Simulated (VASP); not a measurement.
```
CdS
1.0
    0.00000     2.93675     2.93675
    2.93675     0.00000     2.93675
    2.93675     2.93675     0.00000
Cd S
1 1
Direct
  0.00000   0.00000   0.00000
  0.25000   0.25000   0.25000
```

Method: r2SCAN meta-GGA, VASP's PBE PAW potentials (set 64) (plane waves; VASP). Settings: 480 eV cut-off, 10×10×10 Γ-centred mesh, Gaussian smearing of 0.050 eV, potentials Cd S.

Each row applies one change to this cell, which was relaxed at other settings and keeps the small stress of the first row; at a fixed cut-off the stress holds a Pulay part, so it need not integrate to ΔE exactly. Stress is in GPa, positive when the cell is compressed; gaps are those on the k-mesh, and 0.00 means metallic.

| change | ΔE (meV/atom) | σxx | σyy | σzz | largest shear component, with its sign (GPa) | gap (eV) |
|---|---|---|---|---|---|---|
| none | 0.0 | 0.41 | 0.41 | 0.41 | 0.00 | 1.54 |
| isotropic strain of +0.5 % | 0.0 | -0.49 | -0.49 | -0.49 | 0.00 | 1.51 |
| isotropic strain of -0.5 % | 2.2 | 1.38 | 1.38 | 1.38 | 0.00 | 1.58 |
| isotropic strain of +1.0 % | 2.1 | -1.34 | -1.34 | -1.34 | 0.00 | 1.47 |
| isotropic strain of -1.0 % | 6.8 | 2.43 | 2.43 | 2.43 | 0.00 | 1.61 |
| isotropic strain of +1.5 % | … | … | … | … | … | … |
| isotropic strain of -1.5 % | … | … | … | … | … | … |
| isotropic strain of +2.0 % | 12.1 | -2.84 | -2.84 | -2.84 | 0.00 | 1.40 |
| isotropic strain of -2.0 % | 23.4 | 4.75 | 4.75 | 4.75 | 0.00 | 1.68 |
| isotropic strain of +2.5 % | 19.9 | -3.52 | -3.52 | -3.52 | 0.00 | 1.37 |
| isotropic strain of -2.5 % | 35.7 | 6.04 | 6.04 | 6.04 | 0.00 | 1.72 |
| isotropic strain of +3.0 % | 29.3 | -4.14 | -4.14 | -4.14 | 0.00 | 1.33 |
| isotropic strain of -3.0 % | 50.9 | 7.42 | 7.42 | 7.42 | 0.00 | 1.75 |

Q: Complete the blanks.

A: 
- isotropic strain of +1.5 %, ΔE (meV/atom): 6.2
- isotropic strain of +1.5 %, σxx: -2.12
- isotropic strain of +1.5 %, σyy: -2.12
- isotropic strain of +1.5 %, σzz: -2.12
- isotropic strain of +1.5 %, largest shear component, with its sign (GPa): 0.00
- isotropic strain of +1.5 %, gap (eV): 1.44
- isotropic strain of -1.5 %, ΔE (meV/atom): 13.8
- isotropic strain of -1.5 %, σxx: 3.55
- isotropic strain of -1.5 %, σyy: 3.55
- isotropic strain of -1.5 %, σzz: 3.55
- isotropic strain of -1.5 %, largest shear component, with its sign (GPa): 0.00
- isotropic strain of -1.5 %, gap (eV): 1.65

Failed runs are left out, and for metals the shear rows, which the mesh's noise covers.

The compound is CdS in the zinc blende structure, a metastable form; wurtzite is the usual one.
